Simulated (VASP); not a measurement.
A 71-atom supercell of AlN (wurtzite) holds C on the N site with a neighbouring Al vacancy in charge state +1. It is relaxed twice with PBE, with the total moment held at 1 and at 3 μB. The energies are then computed at these fixed geometries, where forces of up to 0.57 eV/Å remain, with HSE06 screened hybrid, VASP's PBE PAW potentials (set 64) (plane waves; VASP). Settings: PREC = Normal, LREAL = Auto, ISYM = 0, NELECT = 283.0, EDIFF = 1E-5, 400 eV cut-off, 1×1×1 Γ-centred mesh, Gaussian smearing of 0.050 eV, potentials Al N C.

The cell is charged, with a uniform compensating background. The supercell is sampled at Γ alone, which is coarse: total energies, pressure and levels can be off, energies of defects by several tenths of an eV.

Problem. Which spin state lies lower, and by how much?

Solution. The state with 1 μB lies lower, by 0.20 eV at the PBE geometries. Relaxing the atoms with HSE06 could change this gap.

The cell is a supercell with a defect, built from AlN (wurtzite). The cell's shape comes from a PBE relaxation.
